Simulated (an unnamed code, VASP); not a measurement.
## Cross-check of NaCl between VASP and the unnamed code

Wanted: the spread between two codes on one cell, functional and k mesh. The cell is generated by rule, not measured, and may not be a known phase. The structure shown is the end of the unnamed-code relaxation below.

Main program and level: unnamed code; plane waves, with VASP 6.6.1 beside it; PBE.

**1. The structure**

It takes space group I4/mmm (No. 139, tetragonal). Conventional cell: a = 4.031 Å, b = 4.031 Å, c = 5.693 Å, α = 90.00°, β = 90.00°, γ = 90.00°. Nearest to Cl lie 6 Na at 2.85 Å. Nearest to Na lie 6 Cl at 2.85 Å. Farther neighbours and most contacts between anions are not listed.

**2. The unnamed code: relaxation, PBE**

The unnamed code runs on its default PAW (the set named soft_2) files.

This run makes the geometry at which the two programs are then compared.

Contents of input.yaml:

```yaml
crystal:
  lattice:
    - [4.031, 0.0, 0.0]
    - [0.0, 4.031, 0.0]
    - [0.0, 0.0, 5.6825135911]
  atoms:
    - { symbol: Cl, position: [0.0, 0.0, 0.0] }
    - { symbol: Na, position: [0.5, 0.5, 0.0] }
    - { symbol: Cl, position: [0.5, 0.5, 0.5] }
    - { symbol: Na, position: [0.0, 0.0, 0.5] }
kpoints:
  mp_grid: { grid: [6, 6, 4] }
scf:
  occupations: { method: fixed }
  max_iter: 120
hamiltonian:
  xc: pbe
output: {}
relax:
  f_tol: 0.01
  max_steps: 40
  cell: { fix: [a, b, angles] }
```

Run with:

```sh
$ dft run input.yaml --threads 4 --pin off --max-ram 16384MiB --backend cpu --events-out ev --progress --plain --runs-dir out
```

Numbers of over 12 decimals in the logs are rounded to 6 here.

Output:

```text
Engine: dft, aarch64-unknown-linux-gnu
Pseudopotentials: kind: paw
Pseudopotential: Cl, paw, valence charge 7, recommended cutoff 420 eV (normal), Cl.paw
Pseudopotential: Na, paw, valence charge 9, recommended cutoff 420 eV (normal), Na.paw
Functional definition: PBE
  parameter kappa = 0.804
  parameter beta = 0.066725
  exchange = pbe_x(kappa = kappa, mu = beta*pi^2/3)
  correlation = pbe_c(beta = beta)
Crystal: 4 atoms, lattice volume = 92.335 Å³
Basis set: ecut = 420 eV, 1827 PW (Γ), exchange–correlation on 54×54×80 points (8 copies of the dense FFT grid, shifted against one another)
Bands: 20, of which v1, the nominal top of the filled ones, is band 16 counted from 1 (15 counted from 0)
Symmetry: 32 space group operations
Space group: I4/mmm (ITA 139), of the structure as read, at distance tolerance 4.5e-5 Å
k-points: 30 of 144
Non-local potential: Cl, projectors of the file, l = 0: 2, l = 1: 2, l = 2: 2
Non-local potential: Na, projectors of the file, l = 0: 3, l = 1: 2, l = 2: 1
PAW form: soft (Blöchl's): semilocal exchange-correlation on the pseudo side does not see the compensation charge
PAW one-centre angular grid: Cl, 110 points (default); XC on 64 Gauss nodes
PAW one-centre angular grid: Na, 110 points (default); XC on 64 Gauss nodes
Initial density: superposition of atomic densities (neutral atoms: chi_scale 0, normalization atom), corrected by the library's trained network
Initial wavefunctions: pseudopotential atomic-orbital guess
Functional: x = pbe(κ = 0.804, μ = 0.219515), c = pbe(β = 0.066725)
SCF iter   1: F=—  HF=-5139.112025 eV  |F-HF|=—  |Δ(HF+E_count)|=         —  Δρ=6.11e-4  dr2=3.64e-4  ethr=1.77e-3  ⟨swp⟩=4.4  Hψ=2204  notcnv=0  defer=60
preconditioner: auto → Resta (q_TF=auto, 2.287 Å⁻¹)  ε∞=2.6  [insulator: Δε(μ)=4.995 eV  Ē_g=12.166 eV  n_scr=20 (ndim 8)  ℏωp=15.5 eV  f_vac=0.037  ε∞_Penn≈2.6]
SCF iter   2: F=—  HF=-5139.110368 eV  |F-HF|=—  |Δ(HF+E_count)|=   1.66e-3  Δρ=5.03e-4  dr2=3.18e-4  ethr=1.14e-6  ⟨swp⟩=2.8  Hψ=1453  notcnv=0  defer=60
SCF iter   3: F=—  HF=-5139.110297 eV  |F-HF|=—  |Δ(HF+E_count)|=   7.10e-5  Δρ=3.01e-4  dr2=1.21e-4  ethr=9.93e-7  ⟨swp⟩=1.0  Hψ=606  notcnv=0  defer=60
SCF iter   4: F=—  HF=-5139.110262 eV  |F-HF|=—  |Δ(HF+E_count)|=   3.54e-5  Δρ=1.18e-4  dr2=1.87e-5  ethr=3.77e-7  ⟨swp⟩=2.1  Hψ=763  notcnv=0  defer=1
SCF iter   5: F=—  HF=-5139.109940 eV  |F-HF|=—  |Δ(HF+E_count)|=   3.22e-4  Δρ=1.48e-4  dr2=2.40e-5  ethr=5.84e-8  ⟨swp⟩=2.3  Hψ=1190  notcnv=0  defer=24
SCF iter   6: F=—  HF=-5139.109935 eV  |F-HF|=—  |Δ(HF+E_count)|=   4.14e-6  Δρ=1.01e-4  dr2=1.24e-5  ethr=5.84e-8  ⟨swp⟩=1.0  Hψ=600  notcnv=0  defer=48
SCF iter   7: F=—  HF=-5139.109932 eV  |F-HF|=—  |Δ(HF+E_count)|=   3.34e-6  Δρ=4.73e-5  dr2=2.67e-6  ethr=3.87e-8  ⟨swp⟩=2.3  Hψ=799  notcnv=0  defer=28
SCF iter   8: F=—  HF=-5139.109931 eV  |F-HF|=—  |Δ(HF+E_count)|=   6.62e-7  Δρ=2.45e-5  dr2=7.54e-7  ethr=8.35e-9  ⟨swp⟩=1.8  Hψ=771  notcnv=0  defer=28
SCF iter   9: F=—  HF=-5139.109931 eV  |F-HF|=—  |Δ(HF+E_count)|=   2.22e-7  Δρ=8.88e-6  dr2=1.00e-7  ethr=2.36e-9  ⟨swp⟩=2.0  Hψ=771  notcnv=0  defer=26
SCF iter  10: F=-5139.109931 eV  HF=-5139.109931 eV  |F-HF|=1.46e-11  |Δ(HF+E_count)|=   3.27e-8  Δρ=2.09e-7  dr2=1.68e-11  ethr=3.13e-10  ⟨swp⟩=4.0  Hψ=1858  notcnv=0
SCF 1 converged in 10 iterations: F = -5139.109931 eV  dr2 = 1.68e-11
  greatest PAW one-centre occupation: 0.999 electrons in one spin orbital (limit 2), on the Na atom at site 3 (counted from 0), in its partial waves of l = 0
relax step   1: F+E_penalty+E_count = -5139.10993113 eV  Δ(F+E_penalty+E_count) = +0.000e0 eV  max|allowed force component| = 8.922e-29 eV/Å  Δτ_max = 0.0000 Å  P = +0.016 GPa  Ω = 92.335 Å³  fix = [a, b, alpha, beta, gamma]  reactions: a -0.022, b -0.022 GPa  (10 SCF iters, dr2 threshold 1.00e-7 eV, accepted)
[...]
relax step   2: F+E_penalty+E_count = -5139.10996501 eV  Δ(F+E_penalty+E_count) = -3.388e-5 eV  max|allowed force component| = 7.611e-30 eV/Å  Δτ_max = 0.0000 Å  P = -0.004 GPa  Ω = 92.415 Å³  energy of the carried Pulay correction = -1.649e-6 eV  fix = [a, b, alpha, beta, gamma]  reactions: a -0.032, b -0.032 GPa  (4 SCF iters, dr2 threshold 2.12e-8 eV, accepted)
[...]
relax step   3: F+E_penalty+E_count = -5139.10997838 eV  Δ(F+E_penalty+E_count) = -1.337e-5 eV  max|allowed force component| = 1.292e-29 eV/Å  Δτ_max = 0.0000 Å  P = -0.029 GPa  Ω = 92.511 Å³  energy of the carried Pulay correction = -3.636e-6 eV  fix = [a, b, alpha, beta, gamma]  reactions: a -0.044, b -0.044 GPa  (4 SCF iters, dr2 threshold 6.34e-9 eV, accepted)
[...]
relax step   4: F+E_penalty+E_count = -5139.10998168 eV  Δ(F+E_penalty+E_count) = -3.305e-6 eV  max|allowed force component| = 1.839e-29 eV/Å  Δτ_max = 0.0000 Å  P = -0.029 GPa  Ω = 92.511 Å³  fix = [a, b, alpha, beta, gamma]  reactions: a -0.044, b -0.044 GPa  stress off target by 6.28e-4 GPa on what of the cell is left free  SCF on the basis re-selected at this cell (its energy is not comparable with the rows above)  (5 SCF iters)
basis re-selected at this cell: Δ(F+E_penalty+E_count) = -3.305e-6 eV, ΔP = -0.000 GPa vs the last step (what re-selecting the basis moved, of the pressure what is left beyond the Pulay correction that the steps carried, after the strain that the cell walked since its last selection, with what the two solves' SCF thresholds leave and, on support functions, any second-order correction that the steps lacked; it is no m [...]
SCF converged after 5 iterations
Free energy (F): -5139.109982 eV
Harris-Foulkes:  -5139.109982 eV  (|F-HF|=5.46e-12)
Internal energy: -5139.109982 eV  (E = F + TS)
E sigma→0 (E₀):  -5139.109982 eV
Fermi energy:    0.875401 eV
--- Per-component energies (eV) ---
  E_band       = -476.957953
  E_kinetic    = 565.571122
  E_local      = -3089.553293  (includes V_loc(G=0)·N_el)
  E_nonlocal   = 287.041862
  E_hartree    = 1089.993403
  E_xc         = -293.922521
  E_vxc        = -346.413276  (∫ρ·V_xc dr)
  E_paw        = -1845.074929  (= ΣΔE_a)
  E_vpaw       = -73.591391  (= ΣTr[D̂ρ^β])
  E_aug_tail   = 0.000110  (compensation charges beyond the density's cutoff)
  E_ewald      = -1853.165736
  E_smearing   = -0.000000  (= −TS)
  E_closure    = 0.000000  (closes the sum)
  Σ components = -5139.109982   (vs F -5139.109982, Δ=0.00e0)
--- Forces (eV/Å), atoms counted from 1 ---
  atom   1  Cl     0.00000000     0.00000000     0.00000000
  atom   2  Na    -0.00000000     0.00000000     0.00000000
  atom   3  Cl    -0.00000000    -0.00000000     0.00000000
  atom   4  Na    -0.00000000     0.00000000     0.00000000
  max |Σ_I F_I| component: 2.83e-29 eV/Å
--- Stress (GPa, compression-positive) ---
       -0.044178      -0.000000      -0.000000
       -0.000000      -0.044178       0.000000
       -0.000000       0.000000       0.000628
  P = ⅓ Tr σ = -0.0292 GPa (-0.292 kbar)
--- Relaxed structure (3 steps of the walk, 3 accepted, 1 SCFs on fresh bases) ---
  F+E_penalty+E_count = -5139.10998168 eV   max|allowed force component| = 1.839e-29 eV/Å   (the final SCF, on the basis selected at the relaxed cell)
  cell:  # Å, volume = 92.5114 Å³
    - [4.031, 0, 0]
    - [0, 4.031, 0]
    - [0, 0, 5.693373]
  atoms:
    - { symbol: Cl, position: [0, 0, 0] }
    - { symbol: Na, position: [0.500000, 0.500000, 0] }
    - { symbol: Cl, position: [0.500000, 0.500000, 0.500000] }
    - { symbol: Na, position: [0, 0, 0.500000] }
```

The job ended after 2.3 s (4 threads of Arm Neoverse V2, shared host; peak memory 0.36 GiB).

**3. VASP: single point, PBE**

The same cell, functional and mesh now go to VASP, with its own data sets.

Lines of VASP's logs that name or quote its potential files are left out.

Contents of INCAR:

```
SYSTEM = NaCl
PREC = Accurate
ENCUT = 520
EDIFF = 1E-6
ISMEAR = 0
SIGMA = 0.01
LREAL = .FALSE.
LASPH = .TRUE.
NELM = 80
ALGO = Normal
ISIF = 2
LWAVE = .FALSE.
LCHARG = .TRUE.
GGA = PE
LELF = .TRUE.
LVHAR = .TRUE.
NBANDS = 22
```

Contents of POSCAR:

```
NaCl
1.0
    4.0310000000      0.0000000000      0.0000000000
    0.0000000000      4.0310000000      0.0000000000
    0.0000000000      0.0000000000      5.6933727042
Cl Na
2 2
Direct
    0.0000000000      0.0000000000      0.0000000000
    0.5000000000      0.5000000000      0.5000000000
    0.5000000000      0.5000000000      0.0000000000
    0.0000000000      0.0000000000      0.5000000000
```

Contents of KPOINTS:

```
regular mesh
0
G
  6 6 4
  0 0 0
```

PAW data sets: Cl and Na_pv (PBE family, release 64).

Run with:

```sh
$ mpirun -np 1 vasp_std > vasp.out
```

Output:

```text
[banner, memory and clock lines left out]
POSCAR found type information on POSCAR ClNa
 POSCAR found :  2 types and       4 ions
 LDA part: xc-table for (Slater+PW92), standard interpolation
 POSCAR, INCAR and KPOINTS ok, starting setup
 FFT: planning ... GRIDC
 FFT: planning ... GRID_SOFT
 FFT: planning ... GRID
 WAVECAR not read
 entering main loop
N       E                     dE             d eps       ncg     rms          rms(c)
DAV:   1     0.257449978908E+03    0.25745E+03   -0.13431E+04  1320   0.129E+03
DAV:   2     0.109866364569E+02   -0.24646E+03   -0.23215E+03  1472   0.352E+02
DAV:   3    -0.132637930425E+02   -0.24250E+02   -0.24046E+02  1632   0.108E+02
DAV:   4    -0.139455382771E+02   -0.68175E+00   -0.68064E+00  1550   0.198E+01
DAV:   5    -0.139642222744E+02   -0.18684E-01   -0.18682E-01  1756   0.321E+00    0.303E+00
DAV:   6    -0.135670675554E+02    0.39715E+00   -0.75886E-01  1536   0.419E+00    0.226E+00
DAV:   7    -0.135431618627E+02    0.23906E-01   -0.16796E-01  1650   0.200E+00    0.156E+00
DAV:   8    -0.135556741052E+02   -0.12512E-01   -0.21529E-02  1380   0.112E+00    0.384E-01
DAV:   9    -0.135554029729E+02    0.27113E-03   -0.63208E-04  1670   0.172E-01    0.148E-01
DAV:  10    -0.135557965084E+02   -0.39354E-03   -0.70948E-04  1416   0.174E-01    0.429E-02
DAV:  11    -0.135557900797E+02    0.64287E-05   -0.22019E-05  1792   0.405E-02    0.153E-02
DAV:  12    -0.135557899460E+02    0.13367E-06   -0.51056E-06  1474   0.177E-02
   1 F= -.13555790E+02 E0= -.13555790E+02  d E =-.133531E-32
```

Parts of OUTCAR (step 3):

```text
 ion  position               nearest neighbor table
   1  0.000  0.000  0.000-
   2  0.500  0.500  0.500-
   3  0.500  0.500  0.000-
   4  0.000  0.000  0.500-

   2 primitive cells build up your supercell.

   2 primitive cells build up your supercell.

----------------------------------------------------------------------------------------

  volume of cell :      46.2557

  direct lattice vectors                    reciprocal lattice vectors
    -2.015500000 -2.015500000 -2.846686352     0.000000000 -0.248077400 -0.175642813
     2.015500000  2.015500000 -2.846686352     0.248077400  0.000000000 -0.175642813
     2.015500000 -2.015500000  2.846686352     0.248077400 -0.248077400  0.000000000

 Following reciprocal coordinates:
            Coordinates               Weight
  0.000000  0.000000  0.000000      1.000000
  0.166667  0.000000  0.000000      4.000000
  0.333333  0.000000  0.000000      4.000000
  0.500000  0.000000  0.000000      2.000000
  0.166667  0.166667  0.000000      4.000000
  0.333333  0.166667  0.000000      8.000000
  0.500000  0.166667  0.000000      4.000000
  0.333333  0.333333  0.000000      4.000000
  0.500000  0.333333  0.000000      4.000000
  0.500000  0.500000  0.000000      1.000000
  0.000000  0.000000  0.250000      2.000000
  0.166667  0.000000  0.250000      8.000000
  0.333333  0.000000  0.250000      8.000000
  0.500000  0.000000  0.250000      4.000000
  0.166667  0.166667  0.250000      8.000000
[...]
17       8.1263      0.00000
     18       8.8228      0.00000
     19       8.9111      0.00000
     20      10.2040      0.00000
     21      10.9286      0.00000
     22      11.1279      0.00000

 k-point    16 :       0.3333    0.1667    0.2500
  band No.  band energies     occupation
      1     -21.8045      2.00000
      2     -21.8021      2.00000
      3     -21.7945      2.00000
      4     -21.7903      2.00000
      5     -21.7895      2.00000
      6     -21.7881      2.00000
      7     -13.2662      2.00000
      8     -13.1544      2.00000
      9      -2.3838      2.00000
     10      -2.2186      2.00000
     11      -1.7464      2.00000
     12      -1.3361      2.00000
     13      -1.2624      2.00000
     14      -1.1642      2.00000
     15       6.3628      0.00000
     16       7.6334      0.00000
     17       8.3049      0.00000
     18       8.5854      0.00000
     19       9.0618      0.00000
     20       9.6064      0.00000
     21      10.7693      0.00000
     22      10.8404      0.00000

 k-point    17 :       0.5000    0.1667    0.2500
  band No.  band energies     occupation
      1     -21.8061      2.00000
      2     -21.8061      2.00000
      3     -21.7913      2.00000
      4     -21.7913      2.00000
      5     -21.7895      2.00000
      6     -21.7895      2.00000
      7     -13.1840      2.00000
      8     -13.1840      2.00000
      9      -2.4763      2.00000
     10      -2.4763      2.00000
     11      -1.4810      2.00000
     12      -1.4810      2.00000
     13      -1.2604      2.00000
     14      -1.2604      2.00000
     15       7.0008      0.00000
     16       7.0008      0.00000
     17       8.6079      0.00000
     18       8.6079      0.00000
     19       9.2135      0.00000
     20       9.2135      0.00000
     21      10.7452      0.00000
     22      10.7452      0.00000

 k-point    18 :       0.3333    0.3333    0.2500
  band No.  band energies     occupation
      1     -21.8020      2.00000
      2     -21.8002      2.00000
      3     -21.7994      2.00000
      4     -21.7926      2.00000
      5     -21.7907      2.00000
      6     -21.7902      2.00000
      7     -13.2052      2.00000
      8     -13.1400      2.00000
      9      -2.2773      2.00000
     10      -2.1523      2.00000
     11      -2.0701      2.00000
     12      -1.5009      2.00000
     13      -1.3552      2.00000
     14      -1.3219      2.00000
     15       7.0214      0.00000
     16       7.4802      0.00000
     17       8.0157      0.00000
     18       8.1925      0.00000
     19       9.0720      0.00000
     20       9.2938      0.00000
     21      11.3448      0.00000
     22      11.5359      0.00000

 [... further k-points ...]

------------------------ aborting loop because EDIFF is reached ----------------------------------------

  FORCE on cell =-STRESS in cart. coord.  units (eV):
  Direction    XX          YY          ZZ          XY          YZ          ZX
  --------------------------------------------------------------------------------------
  augment    45.06726    45.06726    45.07223    -0.00000     0.00000    -0.00000
  -------------------------------------------------------------------------------------
  Total       -0.0381692     -0.0381692     -0.0116926      0.0000000      0.0000000      0.0000000
  in kB       -0.6610406     -0.6610406     -0.2025014      0.0000000      0.0000000      0.0000000
  external PRESSURE =      -0.5081942 kB  Pullay stress =       0.0000000 kB

 VOLUME and BASIS-vectors are now :
 -----------------------------------------------------------------------------
  energy-cutoff  :      520.00
  volume of cell :       92.51
      direct lattice vectors                 reciprocal lattice vectors
     4.031000000  0.000000000  0.000000000     0.248077400  0.000000000  0.000000000
     0.000000000  4.031000000  0.000000000     0.000000000  0.248077400  0.000000000
     0.000000000  0.000000000  5.693372704     0.000000000  0.000000000  0.175642813

 POSITION                                       TOTAL-FORCE (eV/Angst)
 -----------------------------------------------------------------------------------
      0.00000      0.00000      0.00000        -0.000000     -0.000000     -0.000000
      2.01550      2.01550      2.84669        -0.000000     -0.000000      0.000000
      2.01550      2.01550      0.00000         0.000000      0.000000     -0.000000
      0.00000      0.00000      2.84669        -0.000000     -0.000000     -0.000000
 -----------------------------------------------------------------------------------
    total drift:                                0.000000      0.000000     -0.000000

  FREE ENERGIE OF THE ION-ELECTRON SYSTEM (eV)
  ---------------------------------------------------
  free  energy   TOTEN  =       -13.5557899460 eV

  energy  without entropy=      -13.5557899460  energy(sigma->0) =      -13.55578995

[... 6 further parts left out ...]
```

The run ends at a pressure of -0.05 GPa.

**4. Differences**

Known differences besides the potentials themselves: fixed occupations in the unnamed code, narrow Gaussian smearing in VASP; the data sets hold 32 valence electrons in the unnamed code (on its default PAW (the set named soft_2) files) and 28 in VASP; the cutoff is 420 eV in the unnamed code and 520 eV in VASP; the unnamed code's pressure holds a Pulay correction, VASP's none. Total energies have different zeros and are not compared.

The two programs side by side:

| quantity | unnamed code | VASP | difference |
| --- | --- | --- | --- |
| pressure (GPa) | -0.03 | -0.05 | +0.02 |
| gap on the k mesh (eV) | 4.991 | 4.990 | 0.000 |

A gap on the mesh is an upper bound, since the band edges may lie between its points.

**5. Outcome**

```
difference in gap on the k mesh (single point, PBE) : 4.2e-4 eV
```

The difference in gap on the k mesh is 4.2e-4 eV (single point, PBE), within the 0.08 eV picked in this series as the mark of a large difference. The data sets hold unlike numbers of valence electrons (32 in the unnamed code and 28 in VASP), so part of the differences may come from the potentials. 1 further pair of this series is not shown here. How closely two codes agree says nothing of how well the functional describes the real material.

[Lines on the potential files, build, host, timing and source positions are cut from VASP's logs without a mark.]

[Logs are printed without paths, hosts, clocks, repeated set-up lines and the standing remarks that a program may print on its own settings, such as how far it seeks lower states.]

[Hosts, paths, dates, database ids (printed as entryN), source tags and the programs' standing remarks are cut or masked in the printed files.]

[VASP runs that did not converge can be left out without a line of their own.]
